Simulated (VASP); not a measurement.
These are PBE GGA with D4 dispersion, VASP's PBE PAW potentials (set 64) (plane waves; VASP) values and carry that method's errors.

A VASP calculation is set up with these files.

POSCAR:
```
Ta
2.8620650
 -0.5773501706   0.5773501706   0.5773501706
  0.5773501706  -0.5773501706   0.5773501706
  0.5773501706   0.5773501706  -0.5773501706
Ta
1
direct
  0.0000000000   0.0000000000   0.0000000000
```

### KPOINTS
```
k-points along high-symmetry lines
15
Line-mode
Reciprocal
  0.000000   0.000000   0.000000 ! GAMMA
  0.500000  -0.500000   0.500000 ! H

  0.500000  -0.500000   0.500000 ! H
  0.000000  -0.000000   0.500000 ! N

  0.000000  -0.000000   0.500000 ! N
  0.000000   0.000000   0.000000 ! GAMMA

  0.000000   0.000000   0.000000 ! GAMMA
  0.250000   0.250000   0.250000 ! P

  0.250000   0.250000   0.250000 ! P
  0.500000  -0.500000   0.500000 ! H

  0.250000   0.250000   0.250000 ! P
  0.000000  -0.000000   0.500000 ! N
```

### INCAR
```
SYSTEM = Ta
PREC = Accurate
ENCUT = 520
EDIFF = 1E-7
NELM = 100
ALGO = Normal
LREAL = .FALSE.
LASPH = .TRUE.
ISMEAR = 0
SIGMA = 0.05
GGA = PE
IVDW = 13
LMAXMIX = 6
LWAVE = .FALSE.
LCHARG = .FALSE.
LORBIT = 11
ICHARG = 11
```

POTCAR, in this order: Ta_pv (PBE.64 set). Program: vasp_std. Read from the step before: CHGCAR.

The run wrote:

### OUTCAR
```
 ion  position               nearest neighbor table
   1  0.000  0.000  0.000-
  LATTYP: Found a body centered cubic cell.
 ALAT       =     3.3048274320
 Subroutine PRICEL returns:
 Original cell was already a primitive cell.
 Subroutine GETGRP returns: Found 48 space group operations
The static configuration has the point symmetry O_h .
The dynamic configuration has the point symmetry O_h .
 Subroutine INISYM returns: Found 48 space group operations
   k-points           NKPTS =     90   k-points in BZ     NKDIM =     90   number of bands    NBANDS=      9
   number of dos      NEDOS =    301   number of ions     NIONS =      1
   total plane-waves  NPLWV =  13824
   dimension x,y,z NGX =    24 NGY =   24 NGZ =   24
   dimension x,y,z NGXF=    48 NGYF=   48 NGZF=   48
   ions per type =               1
   PREC   = accura    normal or accurate (medium, high low for compatibility)
   ISTART =      0    job   : 0-new  1-cont  2-samecut
   ICHARG =     11    charge: 1-file 2-atom 10-const
   ISPIN  =      1    spin polarized calculation?
   LNONCOLLINEAR =      F non collinear calculations
   LSORBIT =      F    spin-orbit coupling
   INIWAV =      1    electr: 0-lowe 1-rand  2-diag
   ENCUT  =  520.0 eV  38.22 Ry    6.18 a.u.   5.32  5.32  5.32*2*pi/ulx,y,z
   NELM   =    100;   NELMIN=  2; NELMDL= -5     # of ELM steps
   EDIFF  = 0.1E-06   stopping-criterion for ELM
   LREAL  =      F    real-space projection
   NLSPLINE    = F    spline interpolate recip. space projectors
   LMAXMIX     =    6 max onsite mixed and CHGCAR
   VOSKOWN=      0    Vosko Wilk Nusair interpolation
   EDIFFG = 0.1E-05   stopping-criterion for IOM
   NSW    =      0    number of steps for IOM
   NBLOCK =      1;   KBLOCK =      1    inner block; outer block
   IBRION =     -1    ionic relax: 0-MD 1-quasi-New 2-CG
   NFREE  =      0    steps in history (QN), initial steepest desc. (CG)
   ISIF   =      2    stress and relaxation
   ISYM   =      2    0-nonsym 1-usesym 2-fastsym
   TEIN   =    0.0    initial temperature
   TEBEG  =    0.0;   TEEND  =   0.0 temperature during run
   SMASS  =  -3.00    Nose mass-parameter (am)
...
```

### OSZICAR
```
       N       E                     dE             d eps       ncg     rms          rms(c)
DAV:   1     0.491866947442E+02    0.49187E+02   -0.66405E+03  1620   0.117E+03
DAV:   2    -0.117916966513E+02   -0.60978E+02   -0.59935E+02  2107   0.252E+02
DAV:   3    -0.124547611060E+02   -0.66306E+00   -0.64764E+00  2062   0.266E+01
DAV:   4    -0.124589345515E+02   -0.41734E-02   -0.41328E-02  1897   0.156E+00
DAV:   5    -0.124589767778E+02   -0.42226E-04   -0.42219E-04  1889   0.126E-01
DAV:   6    -0.124589776981E+02   -0.92031E-06   -0.91947E-06  2053   0.127E-02
DAV:   7    -0.124589777178E+02   -0.19687E-07   -0.20676E-07  1865   0.146E-03
   1 F= -.12777669E+02 E0= -.12775119E+02  d E =-.510037E-02
```

OUTCAR:
```
 val. band max:        6.1647982668   @ k =   0.0000   0.0000   0.0357

 cond. band min:       6.1850410866   @ k =   0.0357  -0.0357   0.0357



 k-point     1 :       0.0000    0.0000    0.0000
  band No.  band energies     occupation
      1     -27.6139      2.00000
      2     -27.6139      2.00000
      3     -27.6139      2.00000
      4      -2.4385      2.00000
      5       6.2026      0.30710
      6       6.2026      0.30709
      7       6.2026      0.30709
      8       9.4691      0.00000
      9       9.4691      0.00000

 k-point     2 :       0.0357   -0.0357    0.0357
  band No.  band energies     occupation
      1     -27.6361      2.00000
      2     -27.6238      2.00000
      3     -27.6238      2.00000
      4      -2.3240      2.00000
      5       6.1850      0.60031
      6       6.1850      0.60030
      7       6.2565      0.01095
      8       9.2733      0.00000
      9       9.5346      0.00000

 k-point     3 :       0.0714   -0.0714    0.0714
  band No.  band energies     occupation
      1     -27.6993      2.00000
      2     -27.6527      2.00000
      3     -27.6527      2.00000
      4      -1.9876      2.00000
      5       6.1441      1.47367
      6       6.1441      1.47366
      7       6.4174      0.00000
      8       8.7391      0.00000
      9       9.7228      0.00000

 k-point     4 :       0.1071   -0.1071    0.1071
  band No.  band energies     occupation
      1     -27.7947      2.00000
      2     -27.6997      2.00000
      3     -27.6997      2.00000
      4      -1.4506      2.00000
      5       6.1096      1.89270
      6       6.1096      1.89270
      7       6.6830      0.00000
      8       7.9829      0.00000
      9      10.0052      0.00000

 k-point     5 :       0.1429   -0.1429    0.1429
  band No.  band energies     occupation
      1     -27.9097      2.00000
      2     -27.7624      2.00000
      3     -27.7624      2.00000
      4      -0.7478      2.00000
...
```

The density is held fixed in this step, so its total energy and stress have no physical meaning. Ta is a metal: the "val. band max" and "cond. band min" lines only bracket the Fermi level among the sampled k-points and show no gap. That Fermi level and the occupations come from the k-points on the lines alone, so the true Fermi level must be taken from a run on a uniform mesh. Unless said otherwise, spin-orbit coupling is left out, though it shifts the bands of the heavy elements here.

The compound is Ta in the bcc structure. It was relaxed first.
